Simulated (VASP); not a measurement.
VASP runs on LiI (space group Fm-3m) share one base input (LDA (Ceperley-Alder, Perdew-Zunger), plane waves, VASP's LDA PAW potentials (set 64)) and change the settings named in each case.

INCAR:
```
# general
SYSTEM   =  LiI
PREC     =  Accurate
ENCUT    =  400   # plane-wave cut-off (eV)
LREAL    =  F   # projection in real space or not
LASPH    =  T

# electronic loop
EDIFF    =  1E-6   # SCF stop (eV)
NELM     =  100
ALGO     =  Normal
LMAXMIX  =  4

# smearing
ISMEAR   =  0   # Gaussian
SIGMA    =  0.01   # width (eV)

# ions
ISIF     =  2

# output
LWAVE    =  F
LCHARG   =  F
```

File POSCAR:
```
LiI
1
    0.0000000000     3.0143150000     3.0143150000
    3.0143150000     0.0000000000     3.0143150000
    3.0143150000     3.0143150000     0.0000000000
Li I
1 1
Direct
  0.0000000000   0.0000000000   0.0000000000
  0.5000000000   0.5000000000   0.5000000000
```

### KPOINTS
```
Automatic mesh
0
Gamma
5 5 5
0 0 0
```

POTCAR, in this order: Li_sv I (LDA.64 set). Program: vasp_std.

```
change                                                                                                                                         E(σ→0) (eV/atom)  pressure (GPa)
---------------------------------------------------------------------------------------------------------------------------------------------  ----------------  --------------
base run                                                                                                                                                -3.2799           -2.78
AEXX = 0.25, GGA = PE, HFSCREEN = 0.2, ISYM = 3, LHFCALC = .TRUE., PRECFOCK = Fast, KPOINTS 2×2×2 Γ-centred mesh, POTCAR Li_sv I (PBE.64 set)           -3.0603            3.33
GGA = PE, KPOINTS 2×2×2 Γ-centred mesh, POTCAR Li_sv I (PBE.64 set)                                                                                     -2.5748            4.06
AEXX = 0.25, GGA = PE, HFSCREEN = 0.2, ISYM = 3, LHFCALC = .TRUE., PRECFOCK = Fast, KPOINTS 3×3×3 Γ-centred mesh, POTCAR Li_sv I (PBE.64 set)           -3.3279           -0.21
GGA = PE, KPOINTS 3×3×3 Γ-centred mesh, POTCAR Li_sv I (PBE.64 set)                                                                                     -2.8920            0.16
AEXX = 0.25, GGA = PE, HFSCREEN = 0.2, ISYM = 3, LHFCALC = .TRUE., PRECFOCK = Fast, KPOINTS 4×4×4 Γ-centred mesh, POTCAR Li_sv I (PBE.64 set)           -3.3628           -0.81
GGA = PE, KPOINTS 4×4×4 Γ-centred mesh, POTCAR Li_sv I (PBE.64 set)                                                                                     -2.9316           -0.49
AEXX = 0.25, GGA = PE, HFRCUT = -1, ISYM = 3, LHFCALC = .TRUE., PRECFOCK = Fast, KPOINTS 2×2×2 Γ-centred mesh, POTCAR Li_sv I (PBE.64 set)              -3.2723            3.29
GGA = PE, KPOINTS 2×2×2 Γ-centred mesh, POTCAR Li_sv I (PBE.64 set)                                                                                     -2.5748            4.06
AEXX = 0.25, GGA = PE, HFRCUT = -1, ISYM = 3, LHFCALC = .TRUE., PRECFOCK = Fast, KPOINTS 3×3×3 Γ-centred mesh, POTCAR Li_sv I (PBE.64 set)              -3.5749           -0.30
GGA = PE, KPOINTS 3×3×3 Γ-centred mesh, POTCAR Li_sv I (PBE.64 set)                                                                                     -2.8920            0.16
AEXX = 0.25, GGA = PE, HFRCUT = -1, ISYM = 3, LHFCALC = .TRUE., PRECFOCK = Fast, KPOINTS 4×4×4 Γ-centred mesh, POTCAR Li_sv I (PBE.64 set)              -3.6092               ?
GGA = PE, KPOINTS 4×4×4 Γ-centred mesh, POTCAR Li_sv I (PBE.64 set)                                                                                     -2.9316           -0.49
```

Task: What belongs in the gaps?

Result: 
- AEXX = 0.25, GGA = PE, HFRCUT = -1, ISYM = 3, LHFCALC = .TRUE., PRECFOCK = Fast, KPOINTS 4×4×4 Γ-centred mesh, POTCAR Li_sv I (PBE.64 set), pressure (GPa): -0.87

Energies of different potentials or functionals have different zeros.  Unless said otherwise, spin-orbit coupling is left out, though it shifts the bands of the heavy elements here. At 400 eV the pressure can carry a Pulay error.

Left out are runs that ran out of time, are held back, or changed the cell or the kind of run, fixed moments of cells without a moment, rows past the twelfth, gaps on odd meshes, pressures of charged cells and columns that move by less than the noise.

The structure comes from a computed database's LiI entry; how it stands against other phases isn't given here. The cell was not relaxed at this level, its lattice was scaled by up to 2.5 %.
